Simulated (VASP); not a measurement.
Given:

```yaml
crystal:
  lattice:
    - [4.04129, 0.00000, 0.00000]
    - [-2.02065, 3.49986, 0.00000]
    - [0.00000, 0.00000, 9.31400]
  atoms:
    - { symbol: Hg, position: [0.31458, 0.00000, 0.66667] }
    - { symbol: Hg, position: [0.00000, 0.31458, 0.33333] }
    - { symbol: Hg, position: [0.68542, 0.68542, 0.00000] }
    - { symbol: S, position: [0.47975, 0.00000, 0.16667] }
    - { symbol: S, position: [0.00000, 0.47975, 0.83333] }
    - { symbol: S, position: [0.52025, 0.52025, 0.50000] }
```

The numbers are results of LDA (Ceperley-Alder, Perdew-Zunger), VASP's LDA PAW potentials (set 64) (plane waves; VASP), not measurements. Run with 400 eV cut-off, 14×14×6 Γ-centred mesh, Gaussian smearing of 0.010 eV, potentials Hg S.

Problem. Give the direction-averaged independent-particle dielectric function (no local fields, no excitons; a broadening of 0.1 eV leaves a tail below the gap, and fine structure carries the noise of the k-mesh).

Solution. 
```csv
ħω (eV),ε₁,ε₂
0.00,11.62,0.00
0.30,11.71,0.06
0.70,12.14,0.17
1.10,13.11,0.57
1.50,14.20,1.51
1.90,16.29,2.21
2.30,19.84,7.96
2.70,14.08,13.42
3.00,11.51,14.73
3.40,8.51,14.86
3.80,3.87,16.02
4.20,0.29,13.66
4.60,-1.37,11.23
5.00,-1.70,7.93
5.40,-0.70,7.50
5.80,-1.71,6.79
6.10,-1.94,5.93
6.50,-1.20,4.36
6.90,-0.84,4.19
7.30,-0.46,4.56
7.70,-0.78,3.77
8.10,-0.39,3.72
8.50,-0.50,3.75
8.90,-0.87,3.60
9.20,-0.92,3.21
9.60,-0.76,2.91
10.00,-0.91,2.71
10.40,-0.85,2.31
10.80,-0.69,2.03
11.20,-0.48,2.02
11.60,-0.46,1.91
12.00,-0.53,1.86
```
ε₂ peaks at 3.7 eV (height 16.6); ε₁(0) averages 11.62, so the electronic refractive index below the gap tends to √11.62 = 3.41.

The structure comes from a computed database's HgS entry (P3_221, the cinnabar structure). It was relaxed first, which changed the volume by -20 % from that database's cell, not from a measured one.
